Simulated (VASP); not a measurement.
VASP runs on Ba (bcc) share one base input (PBE GGA, plane waves, VASP's PBE PAW potentials (set 64)) and change the settings named in each case.

### KPOINTS
```
Automatic mesh
0
Gamma
9 9 9
0 0 0
```

INCAR:
```
# general
SYSTEM =Ba
PREC   =Accurate
ENCUT  =400
LREAL  =F
LASPH  =T

# electronic loop
EDIFF  =1E-6
NELM   =100
ALGO   =Normal
LMAXMIX=4

# smearing
ISMEAR =1
SIGMA  =0.1

# functional
GGA    =PE

# ions
ISIF   =2

# output
LWAVE  =F
LCHARG =F
```

File POSCAR:
```
Ba
2.5743940
 -1.0000000000   0.9638730513   0.9834430938
  1.0000000000  -0.9638730513   0.9834430938
  1.0000000000   0.9638730513  -0.9834430938
Ba
1
Cart
  0.0000000000   0.0000000000   0.0000000000
```

POTCAR, in this order: Ba_sv (PBE.64 set). Program: vasp_std.

| change | E(σ→0) (eV/atom) | pressure (GPa) | −TS (eV) | irreducible k-points |
|---|---|---|---|---|
| base run | -1.9056 | -0.13 | -0.0011 | 125 |
| KGAMMA = .TRUE., KSPACING = 0.8, KPOINTS file removed | -1.7890 | -0.77 | -0.0109 | 8 |
| KGAMMA = .FALSE., KSPACING = 0.16, KPOINTS file removed | -1.9079 | -0.16 | 0.0008 | 726 |
| KGAMMA = .TRUE., KSPACING = 0.3, KPOINTS file removed | -1.8997 | -0.02 | 0.0003 | 46 |
| KGAMMA = .TRUE., KSPACING = 0.6, KPOINTS file removed | -1.7890 | -0.77 | -0.0109 | 8 |
| KGAMMA = .TRUE., KSPACING = 0.25, KPOINTS file removed | -1.9088 | -0.16 | 0.0011 | 226 |
 Unless said otherwise, spin-orbit coupling is left out, though it shifts the bands of the heavy elements here.

Left out are runs that ran out of time, are held back, or changed the cell or the kind of run, fixed moments of cells without a moment, rows past the twelfth, gaps on odd meshes, pressures of charged cells and columns that move by less than the noise.

The compound is Ba in the bcc structure. The cell was not relaxed at this level, it is distorted from the ideal structure.
